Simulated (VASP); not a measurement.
OSZICAR of a VASP run on Cr:

OSZICAR:
```
       N       E                     dE             d eps       ncg     rms           ort
SDA:   1    -0.363685325835E+01   -0.36369E+01    0.00000E+00    13   0.159E+00   0.000E+00
CGA:   2    -0.369935456832E+01   -0.62501E-01   -0.62400E-01    13   0.144E+00   0.587E-03
CGA:   3    -0.371246241126E+01   -0.13108E-01   -0.13055E-01    13   0.148E-01  -0.115E-02
CGA:   4    -0.371497399809E+01   -0.25116E-02   -0.25080E-02    13   0.965E-02  -0.115E-03
CGA:   5    -0.371789909412E+01   -0.29251E-02   -0.29096E-02    13   0.111E-01   0.173E-03
CGA:   6    -0.372129988886E+01   -0.34008E-02   -0.33990E-02    13   0.113E-01   0.132E-03
CGA:   7    -0.372441109226E+01   -0.31112E-02   -0.31032E-02    13   0.597E-02  -0.790E-06
CGA:   8    -0.372558576027E+01   -0.11747E-02   -0.11716E-02    13   0.163E-02  -0.564E-04
CGA:   9    -0.372591021147E+01   -0.32445E-03   -0.32508E-03    13   0.431E-03   0.227E-04
CGA:  10    -0.372601048929E+01   -0.10028E-03   -0.10019E-03    13   0.138E-03   0.108E-04
CGA:  11    -0.372604814245E+01   -0.37653E-04   -0.37609E-04    13   0.522E-04   0.138E-05
CGA:  12    -0.372606303737E+01   -0.14895E-04   -0.14753E-04    13   0.229E-04   0.274E-05
CGA:  13    -0.372607174046E+01   -0.87031E-05   -0.90954E-05    13   0.163E-04  -0.258E-05
CGA:  14    -0.372607641102E+01   -0.46706E-05   -0.45663E-05    13   0.872E-05   0.163E-05
CGA:  15    -0.372607994166E+01   -0.35306E-05   -0.34876E-05    13   0.606E-05   0.454E-06
CGA:  16    -0.372608254133E+01   -0.25997E-05   -0.25695E-05    13   0.402E-05   0.254E-06
CGA:  17    -0.372608384395E+01   -0.13026E-05   -0.12895E-05    13   0.152E-05   0.449E-06
CGA:  18    -0.372608479480E+01   -0.95085E-06   -0.95296E-06    13   0.835E-06  -0.366E-06
   1 F= -.37260848E+01 E0= -.37260848E+01  d E =-.696543E-18  mag=     6.0000
```

Which electronic solver shows in the log?

It is steepest descent (the opening step of the all-band solvers) and then all-band conjugate gradients (ALGO = All or Conjugate). The INCAR had ALGO = All.

How was spin treated?

Collinear spin (ISPIN = 2): the summary line carries one mag value, 6.00 μB in the cell.

Can the final energy be trusted as converged?

Self-consistency was reached. It stopped with EDIFF = 1E-6, NELM = 200 (revTPSS meta-GGA, plane waves, VASP's PBE PAW potentials (set 64)).

The cell is a free atom in a box. The total moment is imposed (NUPDOWN = 6), and it is that of chromium's ground state, the 3d⁵4s¹ septet.
